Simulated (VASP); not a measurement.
# SrIn2Se4 (P1) in VASP: single point with PBEsol

Aim: the single point of SrIn2Se4 with PBEsol.

Everything below comes from runs of VASP 6.6.1. Logs are shortened: lines on timing, memory, paths and dates and some standing lists are left out, and cuts for length are marked.

## 1. The cell of the first run

The typed cell holds 14 atoms: a = 6.365 Å, b = 6.365 Å, c = 11.024 Å, α = 90.00°, β = 90.00°, γ = 119.77°.

## 2. Single point, PBEsol

Input file INCAR:

```
SYSTEM = SrIn2Se4
ALGO = Normal
EDIFF = 1E-6
ENCUT = 520
GGA = PS
ISIF = 2
ISMEAR = 0
LASPH = .True.
LCHARG = .False.
LREAL = .False.
LWAVE = .False.
NBANDS = 73
NELM = 80
PREC = Accurate
SIGMA = 0.1
```

Input file KPOINTS:

```
k-points
0
Gamma
  3 3 2
  0 0 0
```

Input file POSCAR:

```
SrIn2Se4
1.0
    3.1934030000      5.5060130000      0.0000000000
    3.1934030000     -5.5060130000      0.0000000000
    0.0000000000      0.0000000000    -11.0243450000
In Sr Se
4 2 8
Direct
    0.2323130252      0.7681955232      0.0022517438
    0.7726823172      0.2408602892      0.0011275953
    0.7694209346      0.2312360448      0.5018282719
    0.2294803527      0.7609843647      0.5019989850
    0.5000991283      0.4964669174      0.7457429897
    0.4995691588      0.5038384913      0.2516038821
    0.6596981679      0.7838653284     -0.0002690409
    0.3401176233      0.1997923098     -0.0007240339
    0.7896766603      0.6452712620      0.4987968900
    0.2049099850      0.3485309681      0.4986354291
    0.4992895919      0.0060493835      0.6849323928
    0.0067215724      0.5044619519      0.8187943139
    0.5043858441      0.0103650345      0.3134837489
   -0.0109024356      0.4927476647      0.1800243915
```

Potentials or basis: VASP PAW PBE potentials, release 64 (In_d, Sr_sv, Se).

Started as:

```bash
$ cat potpaw_PBE.64/In_d/POTCAR potpaw_PBE.64/Sr_sv/POTCAR potpaw_PBE.64/Se/POTCAR > POTCAR
$ mpirun -np 1 vasp_std > vasp.out
```

OUTCAR:

```text
SYSTEM = SrIn2Se4
   EDIFF = 1E-6
   ENCUT = 520
   GGA = PS
   ISIF = 2
   ISMEAR = 0
   LASPH = .True.
   LREAL = .False.
   NELM = 80
   PREC = Accurate

 ion  position               nearest neighbor table
   1  0.232  0.768  0.002-   8 2.48  12 2.56  14 2.57   7 2.67   2 3.17   2 3.26   6 4.02   5 4.10

   2  0.773  0.241  0.001-  14 2.48  12 2.57   7 2.63   8 2.63   1 3.17   1 3.26   6 4.04   5 4.05

   3  0.769  0.231  0.502-  10 2.49   9 2.57  11 2.58  13 2.60   4 3.18   4 3.25   5 3.99   6 4.07

   4  0.229  0.761  0.502-   9 2.52  10 2.55  11 2.61  13 2.67   3 3.18   3 3.25   5 3.99   6 4.01

   5  0.500  0.496  0.746-   9 3.16  10 3.18  11 3.19   7 3.22   8 3.24  12 3.27  12 3.30  11 3.31
                             3 3.99   4 3.99   2 4.05   1 4.10
   6  0.500  0.504  0.252-   9 3.16  10 3.17   7 3.18  13 3.23  14 3.25   8 3.25  13 3.28  14 3.31
                             4 4.01   1 4.02   2 4.04   3 4.07
   7  0.660  0.784  1.000-   2 2.63   1 2.67   6 3.18   5 3.22
   8  0.340  0.200  0.999-   1 2.48   2 2.63   5 3.24   6 3.25
   9  0.790  0.645  0.499-   4 2.52   3 2.57   5 3.16   6 3.16
  10  0.205  0.349  0.499-   3 2.49   4 2.55   6 3.17   5 3.18
  11  0.499  0.006  0.685-   3 2.58   4 2.61   5 3.19   5 3.31
  12  0.007  0.504  0.819-   1 2.56   2 2.57   5 3.27   5 3.30
  13  0.504  0.010  0.313-   3 2.60   4 2.67   6 3.23   6 3.28
  14  0.989  0.493  0.180-   2 2.48   1 2.57   6 3.25   6 3.31

  LATTYP: Found a base centered orthorhombic cell.
 ALAT       =     6.3868060000
 B/A-ratio  =     1.7241835747
 C/A-ratio  =     1.7261123948

  Lattice vectors:

 A1 = (   3.1934030000,   5.5060130000,   0.0000000000)
 A2 = (   3.1934030000,  -5.5060130000,   0.0000000000)
 A3 = (   0.0000000000,   0.0000000000, -11.0243450000)

Analysis of symmetry for initial positions (statically):
=====================================================================
 Subroutine PRICEL returns:
 Original cell was already a primitive cell.

 Routine SETGRP: Setting up the symmetry group for a
 base centered orthorhombic supercell.

 Subroutine GETGRP returns: Found  1 space group operations
 (whereof  1 operations were pure point group operations)
 out of a pool of  8 trial point group operations.

The static configuration has the point symmetry C_1 .

Analysis of symmetry for dynamics (positions and initial velocities):
=====================================================================
 Subroutine PRICEL returns:
 Original cell was already a primitive cell.

 Routine SETGRP: Setting up the symmetry group for a
 base centered orthorhombic supercell.

 Subroutine GETGRP returns: Found  1 space group operations
 (whereof  1 operations were pure point group operations)
 out of a pool of  8 trial point group operations.

The dynamic configuration has the point symmetry C_1 .

 Subroutine INISYM returns: Found  1 space group operations
 (whereof  1 operations are pure point group operations),
 and found     1 'primitive' translations

----------------------------------------------------------------------------------------

                                     Primitive cell

  volume of cell :     387.6803

  direct lattice vectors                    reciprocal lattice vectors
     3.193403000  5.506013000  0.000000000     0.156572785  0.090809811  0.000000000
     3.193403000 -5.506013000  0.000000000     0.156572785 -0.090809811  0.000000000
     0.000000000  0.000000000-11.024345000     0.000000000  0.000000000 -0.090708337

  length of vectors
     6.365061027  6.365061027 11.024345000     0.181001267  0.181001267  0.090708337

  position of ions in fractional coordinates (direct lattice)
     0.232313025  0.768195523  0.002251744
     0.772682317  0.240860289  0.001127595
     0.769420935  0.231236045  0.501828272
     0.229480353  0.760984365  0.501998985
     0.500099128  0.496466917  0.745742990
     0.499569159  0.503838491  0.251603882
     0.659698168  0.783865328  0.999730959
     0.340117623  0.199792310  0.999275966
     0.789676660  0.645271262  0.498796890
     0.204909985  0.348530968  0.498635429
     0.499289592  0.006049383  0.684932393
     0.006721572  0.504461952  0.818794314
[... 32 lines left out ...]
     0.052190928 -0.030269937  0.000000000     0.000000000  0.333333333  0.000000000
     0.000000000  0.000000000 -0.045354168     0.000000000  0.000000000  0.500000000

  Length of vectors
     0.060333756  0.060333756  0.045354168

  Shift w.r.t. Gamma in fractional coordinates (k-lattice)
     0.000000000  0.000000000  0.000000000

 Subroutine IBZKPT returns following result:
 ===========================================

 Found     10 irreducible k-points:

 Following reciprocal coordinates:
            Coordinates               Weight
  0.000000  0.000000  0.000000      1.000000
  0.333333  0.000000  0.000000      2.000000
  0.000000  0.333333  0.000000      2.000000
  0.333333  0.333333  0.000000      2.000000
 -0.333333  0.333333  0.000000      2.000000
  0.000000  0.000000  0.500000      1.000000
  0.333333  0.000000  0.500000      2.000000
  0.000000  0.333333  0.500000      2.000000
  0.333333  0.333333  0.500000      2.000000
 -0.333333  0.333333  0.500000      2.000000
   k-points           NKPTS =     10   k-points in BZ     NKDIM =     10   number of bands    NBANDS=     73
   number of dos      NEDOS =    301   number of ions     NIONS =     14
   total plane-waves  NPLWV = 193536
   dimension x,y,z NGX =    48 NGY =   48 NGZ =   84
   dimension x,y,z NGXF=    96 NGYF=   96 NGZF=  168
   ions per type =               4   2   8
   NGX,Y,Z   is equivalent  to a cutoff of  12.54, 12.54, 12.67 a.u.
   NGXF,Y,Z  is equivalent  to a cutoff of  25.07, 25.07, 25.33 a.u.
 SYSTEM =  SrIn2Se4
   PREC   = accura    normal or accurate (medium, high low for compatibility)
   ISTART =      0    job   : 0-new  1-cont  2-samecut
   ICHARG =      2    charge: 1-file 2-atom 10-const
   ISPIN  =      1    spin polarized calculation?
   LNONCOLLINEAR =      F non collinear calculations
   LSORBIT =      F    spin-orbit coupling
   LASPH  =      T    aspherical Exc in radial PAW
   ENCUT  =  520.0 eV  38.22 Ry    6.18 a.u.  11.83 11.83 20.50*2*pi/ulx,y,z
   NELM   =     80;   NELMIN=  2; NELMDL= -5     # of ELM steps
   EDIFF  = 0.1E-05   stopping-criterion for ELM
   LREAL  =      F    real-space projection
   EDIFFG = 0.1E-04   stopping-criterion for IOM
   NSW    =      0    number of steps for IOM
   IBRION =     -1    ionic relax: 0-MD 1-quasi-New 2-CG
   NFREE  =      0    steps in history (QN), initial steepest desc. (CG)
   ISIF   =      2    stress and relaxation
   ISYM   =      2    0-nonsym 1-usesym 2-fastsym
   POTIM  = 0.5000    time-step for ionic-motion
   TEBEG  =    0.0;   TEEND  =   0.0 temperature during run
   PSTRESS=    0.0 pullay stress
   NELECT =     120.0000    total number of electrons
   NUPDOWN=      -1.0000    fix difference up-down
   EMIN   =  10.00;   EMAX   =-10.00  energy-range for DOS
   EFERMI =   0.00;   METHOD = LEGACY
   ISMEAR =     0;   SIGMA  =   0.10  broadening in eV -4-tet -1-fermi 0-gaus
   EFERMI_NEDOS =   21; number of points for ismear=-14 and -15
   IALGO  =     38    algorithm
   IMIX   =      4    mixing-type and parameters
     AMIX     =   0.40;   BMIX     =  1.00
     AMIX_MAG =   1.60;   BMIX_MAG =  1.00
  volume/ion in A,a.u.               =      27.69       186.87
  Fermi-wavevector in a.u.,A,eV,Ry     =   1.107416  2.092712 16.685769  1.226369
  Thomas-Fermi vector in A             =   2.243930
   LORBIT       =      0    0 simple, 1 ext, 2 COOP (PROOUT), +10 PAW based schemes
   GGA     = PS    functional components
   LHFCALC =     F    Hartree Fock is set to
   AEXX    =    0.0000 exact exchange contribution
   IVDW    =     0    specifies the selected vdW correction
   LEPSILON=     F    determine dielectric tensor
   LRPA    =     F    only Hartree local field effects (RPA)
 non-spin polarized calculation
 Gauss-broadening in eV      SIGMA  =   0.10
  energy-cutoff  :      520.00
  volume of cell :      387.68
 maximum number of plane-waves:     10484
   NGX = 23   NGY = 23   NGZ = 41

 number of electron     119.9999988 magnetization

 Free energy of the ion-electron system (eV)
  ---------------------------------------------------
  ext. energy  EPLUGINS =         0.00000000
  ---------------------------------------------------
  free energy    TOTEN  =       -59.61670114 eV

  energy without entropy =      -59.61670114  energy(sigma->0) =      -59.61670114

 E-fermi :   3.7056     XC(G=0):  -9.2233

 val. band max:        3.1827689028   @ k =   0.0000   0.0000   0.0000
 cond. band min:       4.8401095808   @ k =   0.0000   0.0000   0.0000
 fundamental gap:      1.6573406779
 Fermi energy:         3.7055758469

 k-point     1 :       0.0000    0.0000    0.0000
  band No.  band energies     occupation
      1     -31.2863      2.00000
      2     -31.2663      2.00000
      3     -13.4010      2.00000
      4     -13.3471      2.00000
      5     -13.3444      2.00000
      6     -13.3298      2.00000
[... 739 lines left out ...]
     71       8.0406      0.00000
     72       8.0598      0.00000
 [bands above 72 left out]

------------------------ aborting loop because EDIFF is reached ----------------------------------------

  FORCE on cell =-STRESS in cart. coord.  units (eV):
  Direction    XX          YY          ZZ          XY          YZ          ZX
  --------------------------------------------------------------------------------------
  -------------------------------------------------------------------------------------
  Total       12.8792495      3.6598564      2.9152373     -0.6401131      0.0005021     -1.0313947
  in kB       53.2264359     15.1251911     12.0478830     -2.6454132      0.0020749     -4.2624738
  external PRESSURE =      26.7998367 kB  Pullay stress =       0.0000000 kB

 VOLUME and BASIS-vectors are now :
 -----------------------------------------------------------------------------
  energy-cutoff  :      520.00
  volume of cell :      387.68
      direct lattice vectors                 reciprocal lattice vectors
     3.193403000  5.506013000  0.000000000     0.156572785  0.090809811  0.000000000
     3.193403000 -5.506013000  0.000000000     0.156572785 -0.090809811  0.000000000
     0.000000000  0.000000000-11.024345000     0.000000000  0.000000000 -0.090708337

 POSITION                                       TOTAL-FORCE (eV/Angst)
 -----------------------------------------------------------------------------------
      3.19503     -2.95058     -0.02482        -0.008527      0.439869     -0.009013
      3.23665      2.92822     -0.01243        -0.940418      0.521237      0.526774
      3.19550      2.96325     -5.53233        -0.837743     -0.033393      0.161825
      3.16295     -2.92647     -5.53421         0.996399     -0.315613      0.261726
      3.18244      0.02000     -8.22133         0.062032     -0.076779     -0.298116
      3.20429     -0.02351     -2.77377        -0.014952     -0.041255      0.222043
      4.60988     -0.68367    -11.02138         0.210578     -0.467829      0.017340
      1.72415      0.77263    -11.01636         0.428696     -0.528283      0.005445
      4.58237      0.79510     -5.49891         0.176919     -0.744516     -0.015973
      1.76736     -0.79078     -5.49713         0.072018      0.956230     -0.017690
      1.61375      2.71579     -7.55093        -0.182124      0.148956     -0.007048
      1.63242     -2.74057     -9.02667        -0.123786     -0.002028      0.473626
      1.64381      2.72008     -3.45595        -0.356736      0.093739     -0.382551
      4.73213      2.73291     -1.98465         0.517644      0.049665     -0.938387
 -----------------------------------------------------------------------------------
    total drift:                                0.000607     -0.000178      0.001538

  FREE ENERGIE OF THE ION-ELECTRON SYSTEM (eV)
  ---------------------------------------------------
  free  energy   TOTEN  =       -59.6167011389 eV

  energy  without entropy=      -59.6167011389  energy(sigma->0) =      -59.61670114
```

Run time: 8.6 min. Hardware: 1 thread of Intel Xeon 8481C, shared host; peak memory 0.58 GiB.

Results:

```
Free energy            : -59.6167 eV
Pressure               : 2.7 GPa
Largest force          : 1.197 eV/Å
Band gap on the k mesh : 1.66 eV
```

Forces on the atoms (eV/Å):
```
In  -0.009  0.440 -0.009
In  -0.940  0.521  0.527
In  -0.838 -0.033  0.162
In   0.996 -0.316  0.262
Sr   0.062 -0.077 -0.298
Sr  -0.015 -0.041  0.222
Se   0.211 -0.468  0.017
Se   0.429 -0.528  0.005
Se   0.177 -0.745 -0.016
Se   0.072  0.956 -0.018
Se  -0.182  0.149 -0.007
Se  -0.124 -0.002  0.474
Se  -0.357  0.094 -0.383
Se   0.518  0.050 -0.938
```

Levels at points of the mesh, in eV from the valence-band top:
| k point | band 57 | band 58 | band 59 | band 60 | band 61 | band 62 | band 63 | band 64 |
| --- | --- | --- | --- | --- | --- | --- | --- | --- |
| (0.00, 0.00, 0.00) | -0.50 | -0.48 | -0.36 | 0.00 | 1.66 | 2.80 | 2.96 | 3.21 |
| (0.00, 0.00, 0.50) | -0.43 | -0.32 | -0.24 | -0.09 | 2.13 | 2.22 | 3.28 | 3.41 |

Caveat: the PAW data sets were made with another functional, which shifts forces and pressure a little; spin-orbit coupling is left out, which moves the levels of the heavy elements.
